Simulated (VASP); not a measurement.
# GaGeTe (Pmmn) in VASP: a series of runs

GaGeTe is run at these levels: PBEsol, r2SCAN+rVV10; tasks: single point.

Everything below comes from runs of VASP 6.6.1. Logs are shortened: lines on timing, memory, paths and dates and some standing lists are left out, and cuts for length are marked.

## 1. The cell of the first run

It takes space group Pmmn (No. 59, orthorhombic). Conventional cell: a = 3.861 Å, b = 5.370 Å, c = 6.818 Å, α = 90.00°, β = 90.00°, γ = 90.00°. Within 3.4 Å of Ga (site symmetry mm2) lie 4 Ge at 2.58 to 3.35 Å and 4 Te at 2.77 to 3.08 Å. Ge (site symmetry mm2) has 4 Ga at 2.58 to 3.35 Å and 1 Te at 2.70 Å and 4 Ge at 3.32 Å within 3.4 Å. Te (site symmetry mm2) has 1 Ge at 2.70 Å and 4 Ga at 2.77 to 3.08 Å and 6 Te at 3.73 to 3.86 Å within 3.9 Å.

## 2. Single point, PBEsol

INCAR

```
SYSTEM = GaGeTe
  ALGO = Normal
  EDIFF = 1E-6
  ENCUT = 500
  GGA = PS
  GGA_COMPAT = .False.
  ISIF = 2
  ISMEAR = -1
  LASPH = .True.
  LCHARG = .False.
  LREAL = .False.
  LWAVE = .False.
  NBANDS = 42
  NELM = 120
  PREC = Accurate
  SIGMA = 0.03
```

KPOINTS

```
k-points
0
Gamma
  6 6 2
  0 0 0
```

POSCAR

```
GaGeTe
1.0
    3.8612433561      0.0000000000      0.0000000000
    0.0000000000      5.3700896969      0.0000000000
    0.0000000000      0.0000000000      6.8175595974
Ga Ge Te
2 2 2
Direct
    0.5000000000      0.0000000000      0.7732233468
    0.0000000000      0.5000000000      0.2267766532
    0.0000000000      0.0000000000      0.5213091106
    0.5000000000      0.5000000000      0.4786908894
    0.5000000000      0.5000000000      0.8740132965
    0.0000000000      0.0000000000      0.1259867035
```

Potentials or basis: VASP PAW PBE potentials, release 64 (Ga_d, Ge_d, Te).

Started as:

```sh
cat potpaw_PBE.64/Ga_d/POTCAR potpaw_PBE.64/Ge_d/POTCAR potpaw_PBE.64/Te/POTCAR > POTCAR
mpirun -np 1 vasp_std > vasp.out
```

OUTCAR:

```text
SYSTEM = GaGeTe
   EDIFF = 1E-6
   ENCUT = 500
   GGA = PS
   ISIF = 2
   ISMEAR = -1
   LASPH = .True.
   LREAL = .False.
   NELM = 120
   PREC = Accurate

 ion  position               nearest neighbor table
   1  0.500  0.000  0.773-   3 2.58   3 2.58   5 2.77   5 2.77   6 3.08   6 3.08
   2  0.000  0.500  0.227-   4 2.58   4 2.58   6 2.77   6 2.77   5 3.08   5 3.08
   3  0.000  0.000  0.521-   1 2.58   1 2.58   6 2.70
   4  0.500  0.500  0.479-   2 2.58   2 2.58   5 2.70
   5  0.500  0.500  0.874-   4 2.70   1 2.77   1 2.77   2 3.08   2 3.08
   6  0.000  0.000  0.126-   3 2.70   2 2.77   2 2.77   1 3.08   1 3.08

  LATTYP: Found a simple orthorhombic cell.
 ALAT       =     3.8612433561
 B/A-ratio  =     1.3907669633
 C/A-ratio  =     1.7656384145

  Lattice vectors:

 A1 = (   3.8612433561,   0.0000000000,   0.0000000000)
 A2 = (   0.0000000000,   5.3700896969,   0.0000000000)
 A3 = (   0.0000000000,   0.0000000000,   6.8175595974)

Analysis of symmetry for initial positions (statically):
=====================================================================
 Subroutine PRICEL returns:
 Original cell was already a primitive cell.

 Routine SETGRP: Setting up the symmetry group for a
 simple orthorhombic supercell.

 Subroutine GETGRP returns: Found  8 space group operations
 (whereof  4 operations were pure point group operations)
 out of a pool of  8 trial point group operations.

The static configuration has the point symmetry C_2v.
 The point group associated with its full space group is D_2h.

Analysis of symmetry for dynamics (positions and initial velocities):
=====================================================================
 Subroutine PRICEL returns:
 Original cell was already a primitive cell.

 Routine SETGRP: Setting up the symmetry group for a
 simple orthorhombic supercell.

 Subroutine GETGRP returns: Found  8 space group operations
 (whereof  4 operations were pure point group operations)
 out of a pool of  8 trial point group operations.

The dynamic configuration has the point symmetry C_2v.
 The point group associated with its full space group is D_2h.

 Subroutine INISYM returns: Found  8 space group operations
 (whereof  4 operations are pure point group operations),
 and found     1 'primitive' translations

[... 102 lines left out ...]
   EDIFF  = 0.1E-05   stopping-criterion for ELM
   LREAL  =      F    real-space projection
   EDIFFG = 0.1E-04   stopping-criterion for IOM
   NSW    =      0    number of steps for IOM
   IBRION =     -1    ionic relax: 0-MD 1-quasi-New 2-CG
   NFREE  =      0    steps in history (QN), initial steepest desc. (CG)
   ISIF   =      2    stress and relaxation
   ISYM   =      2    0-nonsym 1-usesym 2-fastsym
   POTIM  = 0.5000    time-step for ionic-motion
   TEBEG  =    0.0;   TEEND  =   0.0 temperature during run
   PSTRESS=    0.0 pullay stress
   NELECT =      66.0000    total number of electrons
   NUPDOWN=      -1.0000    fix difference up-down
   EMIN   =  10.00;   EMAX   =-10.00  energy-range for DOS
   EFERMI =   0.00;   METHOD = LEGACY
   ISMEAR =    -1;   SIGMA  =   0.03  broadening in eV -4-tet -1-fermi 0-gaus
   EFERMI_NEDOS =   21; number of points for ismear=-14 and -15
   IALGO  =     38    algorithm
   IMIX   =      4    mixing-type and parameters
     AMIX     =   0.40;   BMIX     =  1.00
     AMIX_MAG =   1.60;   BMIX_MAG =  1.00
  volume/ion in A,a.u.               =      23.56       158.99
  Fermi-wavevector in a.u.,A,eV,Ry     =   1.270019  2.399988 21.945497  1.612949
  Thomas-Fermi vector in A             =   2.403029
   LORBIT       =      0    0 simple, 1 ext, 2 COOP (PROOUT), +10 PAW based schemes
   GGA     = PS    functional components
   LHFCALC =     F    Hartree Fock is set to
   AEXX    =    0.0000 exact exchange contribution
   IVDW    =     0    specifies the selected vdW correction
   LEPSILON=     F    determine dielectric tensor
   LRPA    =     F    only Hartree local field effects (RPA)
 non-spin polarized calculation
  energy-cutoff  :      500.00
  volume of cell :      141.36
 maximum number of plane-waves:      3616
   NGX = 15   NGY = 19   NGZ = 25

 number of electron      65.9999989 magnetization

 Free energy of the ion-electron system (eV)
  ---------------------------------------------------
  ext. energy  EPLUGINS =         0.00000000
  ---------------------------------------------------
  free energy    TOTEN  =       -22.88744547 eV

  energy without entropy =      -22.88194577  energy(sigma->0) =      -22.88469562

 E-fermi :   5.9560     XC(G=0): -10.3858

 val. band max:        5.9109156489   @ k =   0.0000   0.1667   0.0000
 cond. band min:       5.9593269758   @ k =   0.0000   0.5000   0.5000
 fundamental gap:      0.0484113269
 Fermi energy:         5.9560190069

 k-point     1 :       0.0000    0.0000    0.0000
  band No.  band energies     occupation
      1     -18.6177      2.00000
      2     -18.6107      2.00000
      3     -18.6075      2.00000
      4     -18.6042      2.00000
      5     -18.5913      2.00000
      6     -18.5795      2.00000
[... 1069 lines left out ...]
     41      12.0932      0.00000
     42      12.0937      0.00000

 [... further k-points ...]

------------------------ aborting loop because EDIFF is reached ----------------------------------------

  FORCE on cell =-STRESS in cart. coord.  units (eV):
  Direction    XX          YY          ZZ          XY          YZ          ZX
  --------------------------------------------------------------------------------------
  -------------------------------------------------------------------------------------
  Total       -0.0293214      0.0328126      0.0263964      0.0000000      0.0000000      0.0000000
  in kB       -0.3323204      0.3718892      0.2991697      0.0000000      0.0000000      0.0000000
  external PRESSURE =       0.1129128 kB  Pullay stress =       0.0000000 kB

 VOLUME and BASIS-vectors are now :
 -----------------------------------------------------------------------------
  energy-cutoff  :      500.00
  volume of cell :      141.36
      direct lattice vectors                 reciprocal lattice vectors
     3.861243356  0.000000000  0.000000000     0.258983935  0.000000000  0.000000000
     0.000000000  5.370089697  0.000000000     0.000000000  0.186216629  0.000000000
     0.000000000  0.000000000  6.817559597     0.000000000  0.000000000  0.146680053

 POSITION                                       TOTAL-FORCE (eV/Angst)
 -----------------------------------------------------------------------------------
      1.93062      0.00000      5.27150         0.000000      0.000000     -0.005683
      0.00000      2.68504      1.54606         0.000000      0.000000      0.005683
      0.00000      0.00000      3.55406         0.000000      0.000000      0.006962
      1.93062      2.68504      3.26350         0.000000      0.000000     -0.006962
      1.93062      2.68504      5.95864         0.000000      0.000000      0.007612
      0.00000      0.00000      0.85892         0.000000      0.000000     -0.007612
 -----------------------------------------------------------------------------------
    total drift:                                0.000000     -0.000000     -0.000000

  FREE ENERGIE OF THE ION-ELECTRON SYSTEM (eV)
  ---------------------------------------------------
  free  energy   TOTEN  =       -22.8874454730 eV

  energy  without entropy=      -22.8819457750  energy(sigma->0) =      -22.88469562
```

stdout:

```text
POSCAR found type information on POSCAR GaGeTe
 POSCAR found :  3 types and       6 ions
 scaLAPACK will be used
 -----------------------------------------------------------------------------
|                                                                             |
|                                                                             |
|     You enforced a specific xc type in the INCAR file but a different       |
|     I HOPE YOU KNOW WHAT YOU ARE DOING!                                     |
|                                                                             |
 -----------------------------------------------------------------------------

 LDA part: xc-table for (Slater+PW92), standard interpolation
 POSCAR, INCAR and KPOINTS ok, starting setup
 FFT: planning ... GRIDC
 FFT: planning ... GRID_SOFT
 FFT: planning ... GRID
 WAVECAR not read
 entering main loop
```

Run time: 2.5 min. Hardware: 1 thread of Oxide Virtual Turin-like, shared host; peak memory 0.29 GiB.

Results:

| Item | Value |
| --- | --- |
| Free energy | -22.8874 eV |
| Pressure | 0.0 GPa |
| Largest force | 0.008 eV/Å |
| Band gap on the k mesh | zero (bands 33 and 34 overlap by 2.31 eV) |

Forces on the atoms (eV/Å):
```
Ga   0.000  0.000 -0.006
Ga   0.000  0.000  0.006
Ge   0.000  0.000  0.007
Ge   0.000  0.000 -0.007
Te   0.000  0.000  0.008
Te   0.000  0.000 -0.008
```

Levels at points of the mesh, in eV from the Fermi level:
```
           k point  band 29  band 30  band 31  band 32  band 33  band 34  band 35  band 36  band 37  band 38
(0.00, 0.00, 0.00)    -2.20    -1.90    -0.22    -0.07     0.35     0.74     1.53     1.55     3.26     4.17
(0.50, 0.00, 0.00)    -3.84    -3.84    -1.88    -1.88    -0.36    -0.36     0.20     0.20     3.05     3.05
(0.00, 0.50, 0.00)    -1.07    -1.07     0.64     0.64     1.17     1.17     1.21     1.21     2.38     2.38
(0.50, 0.50, 0.00)    -3.57    -3.57    -2.55    -2.55     1.06     1.06     2.83     2.83     3.42     3.42
(0.00, 0.00, 0.50)    -1.81    -1.66    -1.66    -1.01    -0.36     1.04     1.97     2.43     2.72     3.92
(0.50, 0.00, 0.50)    -3.57    -3.57    -2.26    -2.26    -1.12    -1.12    -0.23    -0.23     2.37     2.37
(0.00, 0.50, 0.50)    -0.65    -0.65     0.00     0.00     0.26     0.26     0.42     0.42     3.48     3.48
(0.50, 0.50, 0.50)    -2.32    -2.32    -0.63    -0.63    -0.63    -0.63     1.19     1.19     2.91     2.91
```

Caveat: the k points lie up to 0.46 Å⁻¹ apart, too coarse for converged energies and pressures of a metal; the PAW data sets were made with another functional, which shifts forces and pressure a little; spin-orbit coupling is left out, which moves the levels of the heavy elements.

## 3. Single point, r2SCAN+rVV10

This run uses another cell than the first one, of 24.77 Å³/atom.

POSCAR

```
GaGeTe
1.0
    3.8976153247      0.0000000000      0.0000000000
    0.0000000000      5.2168675367      0.0000000000
    0.0000000000      0.0000000000      7.3088258628
Ga Ge Te
2 2 2
Direct
    0.5000000000      0.0000000000      0.7366751056
    0.0000000000      0.5000000000      0.2633248944
    0.0000000000      0.0000000000      0.5066421819
    0.5000000000      0.5000000000      0.4933578181
    0.5000000000      0.5000000000      0.8559669228
    0.0000000000      0.0000000000      0.1440330772
```

INCAR.step1

```
PREC = Accurate
ENCUT = 550
ISMEAR = -1
SIGMA = 0.03
LREAL = False
LASPH = True
NELM = 120
NBANDS = 42
GGA = PE
ALGO = Normal
EDIFF = 1E-5
LWAVE = True
LCHARG = False
GGA_COMPAT = False
```

INCAR.step2

```
PREC = Accurate
ENCUT = 550
EDIFF = 1E-6
ISMEAR = -1
SIGMA = 0.03
LREAL = False
LASPH = True
NELM = 120
ALGO = Normal
ISIF = 2
LWAVE = False
LCHARG = False
METAGGA = R2SCAN
LMIXTAU = True
LUSE_VDW = True
IVDW_NL = 2
BPARAM = 11.95
CPARAM = 0.0093
NBANDS = 42
ISTART = 1
GGA_COMPAT = False
```

KPOINTS

```
Automatic mesh
0
Gamma
  6 4 4
```

Potentials or basis: VASP PAW PBE potentials, release 64 (Ga_d, Ge_d, Te).

Started as:

```sh
cat potpaw_PBE.64/Ga_d/POTCAR potpaw_PBE.64/Ge_d/POTCAR potpaw_PBE.64/Te/POTCAR > POTCAR
cp INCAR.step1 INCAR
mpirun -np 1 vasp_std > vasp.out
cp INCAR.step2 INCAR
mpirun -np 1 vasp_std > vasp.out
```

It took 17 min on 1 thread of Oxide Virtual Turin-like, shared host; peak memory 0.62 GiB.

Results (log left out):

```yaml
Free_energy: -98.2867 eV
Pressure: 0.1 GPa
Largest_force: 0.021 eV/Å
Band_gap_on_the_k_mesh: zero (bands 33 and 34 overlap by 2.59 eV)
```

Forces in eV/Å, atoms in the order of the input:
```
Ga   0.000  0.000 -0.002
Ga   0.000  0.000  0.002
Ge   0.000  0.000  0.009
Ge   0.000  0.000 -0.009
Te   0.000  0.000  0.021
Te   0.000  0.000 -0.021
```

Stress tensor (GPa, compression positive):
```
0.05 0.00 0.00
0.00 0.09 0.00
0.00 0.00 0.15
```

Levels at points of the mesh, in eV from the Fermi level:
| k point | band 30 | band 31 | band 32 | band 33 | band 34 | band 35 | band 36 | band 37 |
| --- | --- | --- | --- | --- | --- | --- | --- | --- |
| (0.00, 0.00, 0.00) | -1.88 | -1.08 | -0.14 | 0.18 | 0.59 | 1.53 | 1.80 | 3.54 |
| (0.50, 0.00, 0.00) | -3.80 | -1.53 | -1.53 | -0.27 | -0.27 | 0.13 | 0.13 | 2.60 |
| (0.00, 0.50, 0.00) | -0.81 | 0.59 | 0.59 | 0.92 | 0.92 | 0.97 | 0.97 | 3.49 |
| (0.50, 0.50, 0.00) | -3.36 | -3.02 | -3.02 | 1.87 | 1.87 | 2.56 | 2.56 | 4.08 |
| (0.00, 0.00, 0.50) | -1.58 | -1.24 | -1.10 | -0.68 | 1.34 | 1.97 | 2.85 | 3.59 |
| (0.50, 0.00, 0.50) | -3.25 | -2.80 | -2.80 | -0.71 | -0.71 | -0.09 | -0.09 | 2.49 |
| (0.00, 0.50, 0.50) | -0.52 | 0.33 | 0.33 | 0.39 | 0.39 | 1.50 | 1.50 | 3.70 |
| (0.50, 0.50, 0.50) | -2.83 | -1.32 | -1.32 | -0.09 | -0.09 | 1.57 | 1.57 | 3.79 |

Caveat: the PAW data sets were made with another functional, which shifts forces and pressure a little; spin-orbit coupling is left out, which moves the levels of the heavy elements.

The gap in the log of VASP goes by the Fermi energy; the results here count the filled bands.